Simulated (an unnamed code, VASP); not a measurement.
## Two plane-wave programs on TaTeSe

```
CELL_PARAMETERS angstrom
3.54917 0.00000 0.00000
-1.77458 3.07367 0.00000
0.00000 0.00000 32.00000
ATOMIC_POSITIONS crystal
Ta 0.00000 0.00000 0.50316
Se 0.33333 0.66667 0.55311
Te 0.66667 0.33333 0.44373
```

The cell was built by a generator and needn't be a form met in nature.

Alike in both runs: functional PBE; dispersion D3(BJ); k mesh 15 × 15 × 1; occupations gaussian, width 0.1 eV; no spin polarisation.

The unnamed code relaxed the structure, and its values are those at the end. VASP's run is a single point on that final structure, the one shown.

|  | VASP | unnamed code |
| --- | --- | --- |
| version | VASP 6.6.1 | unnamed code |
| potentials or method | VASP PAW PBE potentials, release 64 (Ta_pv, Se, Te) | scalar-relativistic, plane waves, PAW |
| plane-wave cutoff (eV) | 520 | 420 |
| valence electrons in the cell | 23 | 45 |

|  | VASP | unnamed code | unnamed code less VASP |
| --- | --- | --- | --- |
| gap on the k mesh at the Fermi level (eV) | none | none | - |
| rms of the force components (eV/Å) | 0.011 | 0.000 | -0.0106 |
| work function, face that differs most (eV) | 4.66 | 4.66 | +0.003 |

A gap of «none» marks a metal or a gap that the smearing closes. The two sets of potentials don't hold the same shells in valence.

The runs have no spin-orbit coupling, so splittings on Ta, Te are missing.
